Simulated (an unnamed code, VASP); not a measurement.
# Ni (Ni(100) film of 3 layers) in two plane-wave programs, part 2 of 2

Wanted: the spread between two codes on one cell, functional and k mesh. The cell is taken from a series of runs on this material, whose earlier steps may have relaxed, scaled, displaced or heated it; both programs get it as it stands.

VASP 6.6.1 and the unnamed code.

So far: The starting structure; the unnamed code: zone-centre phonons, PBE.

### 3. VASP: zone-centre phonons, PBE

Level of this step: PBE, spin-polarised from a ferromagnetic start; plane waves and PAW (Ni) (VASP).

The same cell, functional, mesh and smearing now go to VASP, with its own data sets.

Lines of VASP's logs that name or quote its potential files are left out.

INCAR reads:

```
SYSTEM = Ni
PREC = Accurate
ENCUT = 600
EDIFF = 1E-08
NELM = 200
ISMEAR = 0
SIGMA = 0.15
LREAL = .FALSE.
ALGO = Normal
GGA = PE
NBANDS = 24
ISPIN = 2
MAGMOM = 0.7 0.67 0.7
LASPH = .TRUE.
LMAXMIX = 4
LORBIT = 11
LWAVE = .FALSE.
LCHARG = .FALSE.
ISIF = 2
IBRION = 8
GGA_COMPAT = .FALSE.
NELMDL = -8
KPAR = 2
```

POSCAR reads:

```
Ni
1.0
    2.4198346145      0.0000000000      0.0000000000
    0.0000000000      2.4198346145      0.0000000000
    0.0000000000      0.0000000000     30.8399999296
Ni
3
Direct
    0.0000000000      0.0000000000      0.1780481476
    0.5000000000      0.5000000000      0.2354085609
    0.0000000000      0.0000000000      0.2927689741
```

KPOINTS reads:

```
Automatic mesh
0
Gamma
6 6 1
0 0 0
```

PAW data sets: Ni (PBE family, release 64).

The run is started by

```bash
$ mpirun -np 2 vasp_std
```

Numbers of over 12 decimals in the logs are rounded to 6 here.

The program printed:

```text
[banner, memory and clock lines left out]
running    2 mpi-ranks, on    1 nodes
 distrk:  each k-point on    1 cores,    2 groups
 distr:  one band on    1 cores,    1 groups

 POSCAR found type information on POSCAR Ni
 POSCAR found :  1 types and       3 ions
 LDA part: xc-table for (Slater+PW92), standard interpolation
 POSCAR, INCAR and KPOINTS ok, starting setup
 FFT: planning ... GRIDC
 FFT: planning ... GRID_SOFT
 FFT: planning ... GRID
 WAVECAR not read
 entering main loop
       N       E                     dE             d eps       ncg     rms          rms(c)
DAV:   1     0.189090229961E+03    0.18909E+03   -0.12676E+04   960   0.119E+03
DAV:   2    -0.901293968081E+01   -0.19810E+03   -0.18783E+03  1000   0.268E+02
DAV:   3    -0.172623805519E+02   -0.82494E+01   -0.81317E+01  1184   0.774E+01
DAV:   4    -0.173717075706E+02   -0.10933E+00   -0.10930E+00  1232   0.983E+00
DAV:   5    -0.173737976198E+02   -0.20900E-02   -0.20900E-02  1520   0.898E-01
DAV:   6    -0.173738256274E+02   -0.28008E-04   -0.28008E-04  1192   0.106E-01
DAV:   7    -0.173738266287E+02   -0.10012E-05   -0.10010E-05  1504   0.160E-02
DAV:   8    -0.173738266821E+02   -0.53390E-07   -0.53516E-07  1192   0.230E-03    0.156E+01
DAV:   9    -0.166288820633E+02    0.74494E+00   -0.25414E+01  1104   0.771E+01    0.185E+01
DAV:  10    -0.174580038344E+02   -0.82912E+00   -0.39697E+01  1128   0.110E+02    0.190E+01
DAV:  11    -0.147333154420E+02    0.27247E+01   -0.38980E+00  1208   0.499E+01    0.243E+00
DAV:  12    -0.147667994884E+02   -0.33484E-01   -0.72195E-01  1088   0.824E+00    0.136E+00
DAV:  13    -0.147472386261E+02    0.19561E-01   -0.41363E-02  1144   0.302E+00    0.122E+00
DAV:  14    -0.147355832792E+02    0.11655E-01   -0.22888E-02  1120   0.321E+00    0.341E-01
[...]
DAV:  36    -0.147712390264E+02   -0.93825E-06   -0.96799E-09   848   0.831E-04    0.256E-04
DAV:  37    -0.147712394849E+02   -0.45856E-06   -0.32189E-09   760   0.905E-04    0.167E-04
DAV:  38    -0.147712397651E+02   -0.28017E-06   -0.14782E-09   752   0.206E-04    0.148E-04
DAV:  39    -0.147712398428E+02   -0.77730E-07   -0.43995E-10   728   0.339E-04    0.179E-05
DAV:  40    -0.147712398960E+02   -0.53207E-07   -0.10306E-10   712   0.914E-05    0.129E-05
DAV:  41    -0.147712399109E+02   -0.14877E-07    0.10401E-11   744   0.485E-05    0.603E-06
DAV:  42    -0.147712399298E+02   -0.18887E-07    0.93852E-12   704   0.338E-05    0.114E-05
DAV:  43    -0.147712399384E+02   -0.85570E-08    0.24475E-11   744   0.276E-05
   1 F= -.14771240E+02 E0= -.14744834E+02  d E =-.528125E-01  mag=     1.9045
 Linear response reoptimize wavefunctions to high precision
DAV:   1    -0.147712399422E+02   -0.38558E-08    0.26896E-11   736   0.169E-05
DAV:   2    -0.147712399422E+02    0.72760E-11    0.37902E-11   704   0.996E-06
 Linear response DOF=           4
 Linear response progress:
  Degree of freedom:   1/  4
       N       E                     dE             d eps       ncg     rms          rms(c)
RMM:   1    -0.178400068392E+00   -0.17840E+00   -0.10336E-01  2548   0.222E+00
RMM:   2    -0.176394604725E+00    0.20055E-02   -0.32283E-03  2067   0.643E-01    0.291E-01
RMM:   3    -0.176102419465E+00    0.29219E-03   -0.81121E-04  2350   0.198E-01    0.150E-01
RMM:   4    -0.176314565002E+00   -0.21215E-03   -0.13155E-04  2286   0.107E-01    0.371E-01
RMM:   5    -0.176031769555E+00    0.28280E-03   -0.87667E-05  2147   0.107E-01    0.119E-01
RMM:   6    -0.175926834227E+00    0.10494E-03   -0.84189E-05  2515   0.605E-02    0.186E-02
RMM:   7    -0.175946610126E+00   -0.19776E-04   -0.13531E-05  2240   0.386E-02    0.614E-02
RMM:   8    -0.175936175427E+00    0.10435E-04   -0.80401E-06  2138   0.339E-02    0.774E-03
RMM:   9    -0.175939709414E+00   -0.35340E-05   -0.11508E-06  2645   0.842E-03    0.431E-03
RMM:  10    -0.175939103108E+00    0.60631E-06   -0.10135E-07  2552   0.229E-03    0.199E-03
RMM:  11    -0.175937307216E+00    0.17959E-05   -0.20378E-08  2326   0.154E-03    0.953E-04
RMM:  12    -0.175935884708E+00    0.14225E-05   -0.14528E-08  2599   0.845E-04    0.315E-04
RMM:  13    -0.175935194490E+00    0.69022E-06    0.16471E-09  2530   0.319E-04    0.117E-04
RMM:  14    -0.175934636998E+00    0.55749E-06   -0.34215E-09  2616   0.158E-04    0.811E-05
RMM:  15    -0.175934261769E+00    0.37523E-06    0.29287E-12  2611   0.801E-05    0.438E-05
RMM:  16    -0.175934074230E+00    0.18754E-06   -0.66334E-10  2822   0.459E-05    0.465E-05
RMM:  17    -0.175934053091E+00    0.21139E-07   -0.74271E-10  2703   0.371E-05    0.305E-05
RMM:  18    -0.175934110862E+00   -0.57771E-07   -0.24057E-09  2772   0.658E-05    0.287E-05
RMM:  19    -0.175934147561E+00   -0.36698E-07   -0.10272E-09  2929   0.506E-05    0.199E-05
RMM:  20    -0.175934148886E+00   -0.13259E-08   -0.22704E-10  2896   0.325E-05    0.172E-05
 first order change of Fermi-energy  -0.22117E-02
 force on displaced ion       1 direction 1 :  -2.695   0.000   0.006
 Linear response progress:
  Degree of freedom:   2/  4
       N       E                     dE             d eps       ncg     rms          rms(c)
RMM:   1    -0.215638308071E+00   -0.21564E+00   -0.11934E-01  1605   0.241E+00
RMM:   2    -0.212130442605E+00    0.35079E-02   -0.36203E-03  1250   0.763E-01    0.424E-01
RMM:   3    -0.247855385833E+00   -0.35725E-01   -0.94066E-03  1558   0.111E+00    0.397E+00
RMM:   4    -0.214095239799E+00    0.33760E-01   -0.89433E-03  1488   0.954E-01    0.936E-01
RMM:   5    -0.213024484762E+00    0.10708E-02   -0.26993E-03  1333   0.570E-01    0.592E-01
RMM:   6    -0.212145281293E+00    0.87920E-03   -0.50891E-04  1322   0.293E-01    0.831E-02
RMM:   7    -0.212366778567E+00   -0.22150E-03   -0.11366E-04  1638   0.771E-02    0.541E-02
RMM:   8    -0.212413113596E+00   -0.46335E-04   -0.15175E-05  1426   0.389E-02    0.307E-02
RMM:   9    -0.212405622310E+00    0.74913E-05   -0.42594E-06  1630   0.169E-02    0.137E-02
RMM:  10    -0.212392722290E+00    0.12900E-04   -0.31880E-06  1481   0.102E-02    0.694E-03
RMM:  11    -0.212388713045E+00    0.40092E-05   -0.76675E-07  1684   0.367E-03    0.428E-03
RMM:  12    -0.212386960369E+00    0.17527E-05   -0.17811E-07  1518   0.224E-03    0.321E-03
RMM:  13    -0.212385447014E+00    0.15134E-05   -0.22218E-07  1493   0.245E-03    0.293E-03
RMM:  14    -0.212386959531E+00   -0.15125E-05   -0.26675E-07  1558   0.234E-03    0.181E-03
[...]
RMM:  20    -0.212387364201E+00    0.70176E-06   -0.41741E-08  1812   0.293E-04    0.338E-04
RMM:  21    -0.212387120591E+00    0.24361E-06   -0.15613E-08  1662   0.220E-04    0.133E-04
RMM:  22    -0.212387091335E+00    0.29256E-07   -0.54611E-09  1777   0.174E-04    0.785E-05
RMM:  23    -0.212387209579E+00   -0.11824E-06   -0.11701E-09  1761   0.100E-04    0.526E-05
RMM:  24    -0.212387325977E+00   -0.11640E-06    0.24937E-10  1784   0.705E-05    0.296E-05
RMM:  25    -0.212387375769E+00   -0.49792E-07    0.25466E-10  1756   0.281E-05    0.199E-05
RMM:  26    -0.212387393979E+00   -0.18210E-07    0.16562E-10  1681   0.131E-05    0.564E-06
RMM:  27    -0.212387400346E+00   -0.63675E-08    0.42314E-10  1707   0.105E-05    0.197E-06
 first order change of Fermi-energy  -0.56768E-01
 force on displaced ion       1 direction 3 :  -0.000  -0.000  -5.279
 Linear response progress:
  Degree of freedom:   3/  4
       N       E                     dE             d eps       ncg     rms          rms(c)
RMM:   1    -0.179651584357E+00   -0.17965E+00   -0.10077E-01  2713   0.221E+00
RMM:   2    -0.176469669403E+00    0.31819E-02   -0.54971E-03  1946   0.787E-01    0.300E-01
RMM:   3    -0.176065028211E+00    0.40464E-03   -0.12412E-03  2306   0.229E-01    0.154E-01
RMM:   4    -0.175945111487E+00    0.11992E-03   -0.10470E-04  2382   0.689E-02    0.613E-02
RMM:   5    -0.175938601616E+00    0.65099E-05   -0.12954E-04  2398   0.719E-02    0.461E-02
RMM:   6    -0.175969067551E+00   -0.30466E-04   -0.40556E-05  2156   0.679E-02    0.964E-02
RMM:   7    -0.175959803194E+00    0.92644E-05   -0.15141E-05  2118   0.490E-02    0.645E-03
RMM:   8    -0.175969548669E+00   -0.97455E-05   -0.21570E-06  2598   0.103E-02    0.470E-03
RMM:   9    -0.175969777686E+00   -0.22902E-06   -0.12433E-07  2403   0.297E-03    0.223E-03
RMM:  10    -0.175968130033E+00    0.16477E-05   -0.81777E-08  2379   0.199E-03    0.722E-04
RMM:  11    -0.175966896920E+00    0.12331E-05   -0.18903E-08  2603   0.892E-04    0.245E-04
RMM:  12    -0.175966281738E+00    0.61518E-06   -0.44047E-09  2565   0.335E-04    0.896E-05
RMM:  13    -0.175965580868E+00    0.70087E-06    0.10420E-09  2558   0.174E-04    0.877E-05
RMM:  14    -0.175965124972E+00    0.45590E-06   -0.80962E-10  2499   0.828E-05    0.281E-05
RMM:  15    -0.175965047494E+00    0.77479E-07    0.13144E-10  2715   0.320E-05    0.196E-05
RMM:  16    -0.175965054836E+00   -0.73422E-08    0.51854E-11  2627   0.175E-05    0.197E-05
 first order change of Fermi-energy   0.11989E-02
 force on displaced ion       2 direction 1 :  -5.399   0.000   0.000
 Linear response progress:
  Degree of freedom:   4/  4
       N       E                     dE             d eps       ncg     rms          rms(c)
RMM:   1    -0.214223764775E+00   -0.21422E+00   -0.35658E-02  1855   0.247E+00
RMM:   2    -0.210474310578E+00    0.37495E-02   -0.67637E-03  1198   0.110E+00    0.411E-01
RMM:   3    -0.259230250834E+00   -0.48756E-01    0.29461E-03  1485   0.107E+00    0.469E+00
RMM:   4    -0.210474503385E+00    0.48756E-01   -0.78329E-03  1425   0.885E-01    0.270E-01
RMM:   5    -0.210742152137E+00   -0.26765E-03   -0.60909E-04  1654   0.158E-01    0.288E-01
RMM:   6    -0.210851209643E+00   -0.10906E-03   -0.17606E-04  1609   0.101E-01    0.599E-02
RMM:   7    -0.210917331168E+00   -0.66122E-04   -0.40475E-05  1447   0.615E-02    0.782E-02
RMM:   8    -0.210907328426E+00    0.10003E-04   -0.17024E-05  1367   0.470E-02    0.186E-02
RMM:   9    -0.210899700046E+00    0.76284E-05   -0.34456E-06  1682   0.159E-02    0.155E-02
RMM:  10    -0.210873209296E+00    0.26491E-04   -0.19867E-06  1537   0.105E-02    0.106E-02
RMM:  11    -0.210867342445E+00    0.58669E-05   -0.13963E-06  1567   0.606E-03    0.115E-02
RMM:  12    -0.210852889322E+00    0.14453E-04   -0.53729E-06  1613   0.720E-03    0.504E-03
RMM:  13    -0.210845544706E+00    0.73446E-05   -0.42185E-06  1675   0.501E-03    0.193E-03
RMM:  14    -0.210842231964E+00    0.33127E-05   -0.28244E-06  1642   0.350E-03    0.346E-03
RMM:  15    -0.210841974844E+00    0.25712E-06   -0.58840E-07  1574   0.195E-03    0.108E-03
RMM:  16    -0.210842106505E+00   -0.13166E-06   -0.64384E-07  1544   0.158E-03    0.273E-03
RMM:  17    -0.210842647598E+00   -0.54109E-06   -0.53047E-07  1539   0.134E-03    0.331E-04
RMM:  18    -0.210842430209E+00    0.21739E-06   -0.71119E-08  1668   0.559E-04    0.267E-04
RMM:  19    -0.210841987387E+00    0.44282E-06   -0.15093E-08  1710   0.295E-04    0.278E-04
RMM:  20    -0.210841868437E+00    0.11895E-06    0.20376E-09  1631   0.178E-04    0.942E-05
RMM:  21    -0.210841760076E+00    0.10836E-06   -0.26745E-10  1765   0.663E-05    0.115E-05
RMM:  22    -0.210841752720E+00    0.73557E-08    0.18108E-10  1740   0.288E-05    0.375E-06
 first order change of Fermi-energy  -0.25924E-02
 force on displaced ion       2 direction 3 :  -0.000  -0.000  -9.340
 Linear response finished
```

Parts of OUTCAR (step 3):

```text
ion  position               nearest neighbor table
   1  0.000  0.000  0.178-   2 2.46   2 2.46   2 2.46   2 2.46
   2  0.500  0.500  0.235-   3 2.46   3 2.46   3 2.46   3 2.46   1 2.46   1 2.46   1 2.46   1 2.46

  LATTYP: Found a simple tetragonal cell.
 ALAT       =     2.4198346145
 C/A-ratio  =    12.7446726089

 Subroutine GETGRP returns: Found 16 space group operations
 (whereof  8 operations were pure point group operations)

The static configuration has the point symmetry C_4v.
 The point group associated with its full space group is D_4h.

 Found     10 irreducible k-points:

   k-points           NKPTS =     10   k-points in BZ     NKDIM =     10   number of bands    NBANDS=     24

   dimension x,y,z NGX =    20 NGY =   20 NGZ =  250
   dimension x,y,z NGXF=    40 NGYF=   40 NGZF=  500

   ENCUT  =  600.0 eV  44.10 Ry    6.64 a.u.   4.83  4.83 61.60*2*pi/ulx,y,z

   NELECT =      30.0000    total number of electrons

 k-points in reciprocal lattice and weights: Automatic mesh
   0.00000000  0.00000000  0.00000000       0.028
   0.16666667  0.00000000  0.00000000       0.111
   0.33333333  0.00000000  0.00000000       0.111
   0.50000000  0.00000000  0.00000000       0.056
   0.16666667  0.16666667  0.00000000       0.111
   0.33333333  0.16666667  0.00000000       0.222
   0.50000000  0.16666667  0.00000000       0.111
   0.33333333  0.33333333  0.00000000       0.111
   0.50000000  0.33333333  0.00000000       0.111
   0.50000000  0.50000000  0.00000000       0.028

 average (electrostatic) potential at core
       1 -93.4097       2 -93.7669       3 -93.4097

  Total        0.0033025      0.0033025     -0.1576793      0.0000000      0.0000000      0.0000000
  in kB        0.0292999      0.0292999     -1.3989414      0.0000000      0.0000000      0.0000000
  external PRESSURE =      -0.4467805 kB  Pullay stress =       0.0000000 kB

  energy-cutoff  :      600.00
  volume of cell :      180.59
      direct lattice vectors                 reciprocal lattice vectors
     2.419834615  0.000000000  0.000000000     0.413251383  0.000000000  0.000000000
     0.000000000  2.419834615  0.000000000     0.000000000  0.413251383  0.000000000
     0.000000000  0.000000000 30.839999930     0.000000000  0.000000000  0.032425422

 POSITION                                       TOTAL-FORCE (eV/Angst)
 -----------------------------------------------------------------------------------
      0.00000      0.00000      5.49100         0.000000      0.000000      0.038683
      1.20992      1.20992      7.26000         0.000000      0.000000      0.000000
      0.00000      0.00000      9.02900         0.000000      0.000000     -0.038683
 -----------------------------------------------------------------------------------
    total drift:                               -0.000000     -0.000000      0.000316

 Eigenvectors and eigenvalues of the dynamical matrix
 ----------------------------------------------------

   1 f  =    7.624761 THz    47.907784 2PiTHz  254.334640 cm-1    31.533462 meV
             X         Y         Z           dx          dy          dz
      0.000000  0.000000  5.491005     0.000000   -0.000000   -0.406800
      1.209917  1.209917  7.260000    -0.000000    0.000000    0.817941
      0.000000  0.000000  9.028995     0.000000   -0.000000   -0.406800

   2 f  =    5.802435 THz    36.457776 2PiTHz  193.548407 cm-1    23.996933 meV
             X         Y         Z           dx          dy          dz
      0.000000  0.000000  5.491005     0.264969   -0.309661   -0.000000
      1.209917  1.209917  7.260000    -0.531296    0.620908   -0.000000
      0.000000  0.000000  9.028995     0.264969   -0.309661    0.000000

   3 f  =    5.802435 THz    36.457776 2PiTHz  193.548407 cm-1    23.996933 meV
             X         Y         Z           dx          dy          dz
      0.000000  0.000000  5.491005    -0.309661   -0.264969    0.000000
      1.209917  1.209917  7.260000     0.620908    0.531296    0.000000
      0.000000  0.000000  9.028995    -0.309661   -0.264969    0.000000

   4 f  =    4.972765 THz    31.244803 2PiTHz  165.873582 cm-1    20.565694 meV
             X         Y         Z           dx          dy          dz
      0.000000  0.000000  5.491005    -0.000000    0.000000   -0.707107
      1.209917  1.209917  7.260000     0.000000   -0.000000   -0.000000
      0.000000  0.000000  9.028995     0.000000   -0.000000    0.707107

   5 f  =    3.355744 THz    21.084764 2PiTHz  111.935585 cm-1    13.878237 meV
             X         Y         Z           dx          dy          dz
      0.000000  0.000000  5.491005     0.647411   -0.284357    0.000000
      1.209917  1.209917  7.260000    -0.000000    0.000000    0.000000
      0.000000  0.000000  9.028995    -0.647411    0.284357    0.000000

   6 f  =    3.355744 THz    21.084764 2PiTHz  111.935585 cm-1    13.878237 meV
             X         Y         Z           dx          dy          dz
      0.000000  0.000000  5.491005     0.284357    0.647411    0.000000
      1.209917  1.209917  7.260000    -0.000000   -0.000000    0.000000
      0.000000  0.000000  9.028995    -0.284357   -0.647411   -0.000000

   7 f/i=    0.006994 THz     0.043942 2PiTHz    0.233283 cm-1     0.028923 meV
             X         Y         Z           dx          dy          dz
      0.000000  0.000000  5.491005    -0.550697    0.175026    0.000000
      1.209917  1.209917  7.260000    -0.549290    0.174578    0.000000
      0.000000  0.000000  9.028995    -0.550697    0.175026    0.000000

   8 f/i=    0.006994 THz     0.043942 2PiTHz    0.233283 cm-1     0.028923 meV
             X         Y         Z           dx          dy          dz
      0.000000  0.000000  5.491005    -0.175026   -0.550697    0.000000
      1.209917  1.209917  7.260000    -0.174578   -0.549290    0.000000
      0.000000  0.000000  9.028995    -0.175026   -0.550697    0.000000

   9 f/i=    0.019111 THz     0.120081 2PiTHz    0.637491 cm-1     0.079039 meV
             X         Y         Z           dx          dy          dz
      0.000000  0.000000  5.491005    -0.000000    0.000000   -0.578372
      1.209917  1.209917  7.260000    -0.000000    0.000000   -0.575302
      0.000000  0.000000  9.028995    -0.000000    0.000000   -0.578372

 ELASTIC MODULI CONTR FROM IONIC RELAXATION (kBar)
 Direction    XX          YY          ZZ          XY          YZ          ZX
 --------------------------------------------------------------------------------
 XX        -134.4812   -134.4812   -216.2969      0.0000      0.0000      0.0000
 YY        -134.4812   -134.4812   -216.2969      0.0000      0.0000      0.0000
 ZZ        -216.2969   -216.2969   -347.8875      0.0000      0.0000      0.0000
 XY           0.0000      0.0000      0.0000      0.0000      0.0000      0.0000
 YZ           0.0000      0.0000      0.0000      0.0000   -133.8937     -0.0000
 ZX           0.0000      0.0000      0.0000      0.0000     -0.0000   -117.8762
 --------------------------------------------------------------------------------

 magnetization (x)
# of ion       s       p       d       tot
------------------------------------------
    1       -0.006  -0.022   0.692   0.665
    2       -0.009  -0.026   0.669   0.634
    3       -0.006  -0.022   0.692   0.665
--------------------------------------------------
tot         -0.022  -0.069   2.053   1.963
```

### 4. Side by side

Known differences besides the potentials themselves: VASP starts from the moments at which the unnamed code ended; the unnamed code cuts the interaction across the vacuum, VASP repeats the sheet without a dipole correction; VASP's run holds the zone centre alone; the data sets hold 54 valence electrons in the unnamed code (on its PAW soft_1 files) and 30 in VASP; the cutoff is 420 eV in the unnamed code and 600 eV in VASP. Total energies have different zeros and are not compared.

Both answers:

| quantity | unnamed code | VASP | difference |
| --- | --- | --- | --- |
| optical mode 1 to 2 (cm⁻¹) | 111.6 | 111.9 | -0.31 % |
| optical mode 3 (cm⁻¹) | 168.5 | 165.9 | +1.58 % |
| optical mode 4 to 5 (cm⁻¹) | 192.2 | 193.5 | -0.68 % |
| optical mode 6 (cm⁻¹) | 254.5 | 254.3 | +0.05 % |

Modes are paired by rising frequency, not by their patterns, so a pair may set unlike modes beside each other; they are those without the splitting of longitudinal modes. Moments aren't recorded for both runs of this pair, so they may hold unlike magnetic states. Where the cell holds vacuum, a pressure given here is an average over it and none of the material.

### 5. What came out

```
r.m.s. difference of the optical zone-centre modes, each program's sorted by frequency (zone-centre phonons, PBE) : 1.3 cm⁻¹
difference in optical mode 3 (zone-centre phonons, PBE)                                                           : +1.6 %
```

In words: The r.m.s. difference of the optical zone-centre modes, each program's sorted by frequency is 1.3 cm⁻¹ (zone-centre phonons, PBE). The data sets hold unlike numbers of valence electrons (54 in the unnamed code and 30 in VASP), so part of the differences may come from the potentials. Among the rows given in per cent, the largest difference of the zone-centre phonons, PBE pair is in optical mode 3, +1.6 %. How closely two codes agree says nothing of how well the functional describes the real material.

[Lines on the potential files, build, host, timing and source positions are cut from VASP's logs without a mark.]

[Logs are printed without paths, hosts, clocks, repeated set-up lines and the standing remarks that a program may print on its own settings, such as how far it seeks lower states.]

[Hosts, paths, dates, database ids (printed as entryN), source tags and the programs' standing remarks are cut or masked in the printed files.]

[VASP runs that did not converge can be left out without a line of their own.]
